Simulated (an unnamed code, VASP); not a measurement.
Two plane-wave programs on CBr

INCAR

```
PREC     = Accurate       # precision mode
ENCUT    = 520            # plane-wave cutoff, eV
EDIFF    = 1E-6           # SCF threshold, eV
ISMEAR   = 0              # smearing method
SIGMA    = 0.0124         # smearing width, eV
LREAL    = False          # projectors in reciprocal space
LASPH    = True           # aspherical terms in the spheres
NELM     = 80             # most SCF steps
ALGO     = Fast           # electronic algorithm
ISIF     = 2              # what is computed and relaxed
LWAVE    = False          # write WAVECAR
LCHARG   = False          # write CHGCAR
GGA      = PE             # functional
NBANDS   = 12             # bands
```

Contents of KPOINTS:

```
Automatic mesh
0
Gamma
  5 5 5
```

File POSCAR:

```
CBr
1.0
    0.0000000000      2.9248050000      2.9248050000
    2.9248050000      0.0000000000      2.9248050000
    2.9248050000      2.9248050000      0.0000000000
C Br
1 1
Direct
    0.0000000000      0.0000000000      0.0000000000
    0.5000000000      0.5000000000      0.5000000000
```

Input for the unnamed code:

```yaml
crystal:
  lattice:
    - [0.0, 2.924805, 2.924805]
    - [2.924805, 0.0, 2.924805]
    - [2.924805, 2.924805, 0.0]
  atoms:
    - { symbol: C, position: [0.0, 0.0, 0.0] }
    - { symbol: Br, position: [0.5, 0.5, 0.5] }
  symmetry: { tolerance: 0.0003 }
kpoints:
  mp_grid: { grid: [5, 5, 5], shift: [0, 0, 0] }
magnetization:
  spin_polarized: false
scf:
  occupations: { method: gaussian, width: 0.0124 }
hamiltonian:
  pseudopotentials: { kind: paw }
  xc: pbe
basis:
  ecutwfc: 420
output:
  forces: true
  stress: true
  eigenvalues: true
  write_density: true
  write_potential: true
  elf: true
  volumetric_format: npy
```

The cell was built by a generator and needn't be a form met in nature.

Alike in both runs: task single point; functional PBE; k mesh 5 × 5 × 5; occupations gaussian, width 0.0124 eV; no spin polarisation.

```csv
,VASP,unnamed code
version,VASP 6.6.1,unnamed code
potentials or method,"VASP PAW PBE potentials, release 64 (C, Br)",PAW plane waves
plane-wave cutoff (eV),520,420
valence electrons in the cell,11,11
```

|  | VASP | unnamed code | unnamed code less VASP |
| --- | --- | --- | --- |
| gap on the k mesh at the Fermi level (eV) | none | none | - |
| pressure (GPa) | -10.6 | -10.6 | +0.01 |

A gap of «none» marks a metal or a gap that the smearing closes. The functional is the same, so the differences come from potentials, cutoffs and numerics.

Caveats: the k mesh is coarse (spacing up to 0.37 Å⁻¹), so the values aren't converged; an odd number of electrons without spin polarisation forces a metal; a magnetic or distorted state may lie lower.

Run times:

|  | unnamed code | VASP |
| --- | --- | --- |
| wall time | 1.1 s | not given |
| run on | 1 thread | 1 core |
| processor | Arm Neoverse N1 | Intel Xeon Platinum 8488C (Sapphire Rapids) |
| launch command | `dft run input.yaml --threads 1 --pin off --max-ram 2560MiB --backend cpu --events-out ev --progress --plain --runs-dir out` | `mpirun -np 1 vasp_std > vasp.out` |

Each time is that of a single run on a host shared with other jobs, which can slow it. A time includes anything else that the run computed. The unnamed code was a development build. These times show the scale of the cost.
